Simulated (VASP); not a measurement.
An input for the unnamed code (written as the equivalent of a VASP run, and not itself run):

Unnamed-code input:
```yaml
crystal:
  lattice:
    - [0.0000000, 2.8377630, 2.8377630]
    - [2.8377630, 0.0000000, 2.8377630]
    - [2.8377630, 2.8377630, 0.0000000]
  atoms:
    - { symbol: Al, position: [0.0000000, 0.0000000, 0.0000000] }
    - { symbol: As, position: [0.2500000, 0.2500000, 0.2500000] }
kpoints:
  mp_grid: { grid: [8, 8, 8] }
hamiltonian:
  xc: r2scan
  pseudopotentials: { kind: paw }
scf:
  occupations: { method: gaussian, width: 0.05 }
  max_iter: 100
relax:
  max_steps: 40
  f_tol: 0.01
  cell: { p_target: 5 }
output: { forces: true, stress: true, eigenvalues: true }
```

Q: Translate this input to VASP (INCAR, KPOINTS, POSCAR, choice of POTCAR).

A: Several could match; the one computed here: 
File POSCAR:
```
AlAs
1.0
  0.0000000000   2.8377630090   2.8377630090
  2.8377630090   0.0000000000   2.8377630090
  2.8377630090   2.8377630090   0.0000000000
Al As
1 1
Cartesian
  0.0000000000   0.0000000000   0.0000000000
  1.4188815045   1.4188815045   1.4188815045
```

KPOINTS:
```
kpoints
0
gamma
8 8 8
0 0 0
```

**INCAR**
```
ALGO  =  Normal
EDIFF  =  1E-7
EDIFFG  =  -0.01
ENCUT  =  480
IBRION  =  2
ISIF  =  3
ISMEAR  =  0
LASPH  =  .TRUE.
LCHARG  =  .FALSE.
LMAXMIX  =  4
LMIXTAU  =  .TRUE.
LREAL  =  .FALSE.
LWAVE  =  .FALSE.
METAGGA  =  R2SCAN
NELM  =  100
NSW  =  40
PREC  =  Accurate
PSTRESS  =  50
SIGMA  =  0.05
SYSTEM  =  AlAs
```

POTCAR, in this order: Al As (PBE.64 set). Program: vasp_std.

The two are equivalent in intent, not identical: each code has its own PAW files, so the cut-off isn't converted (ENCUT is set for VASP's; basis.ecutwfc is left out, and the unnamed code then takes the one that its files recommend); the unnamed code stops its SCF on the density residual and VASP on the energy change (EDIFF).

The compound is AlAs in the zinc blende structure. This run relaxes it under an external pressure of 5 GPa. Symmetry was kept, so distortions that lower it aren't found.
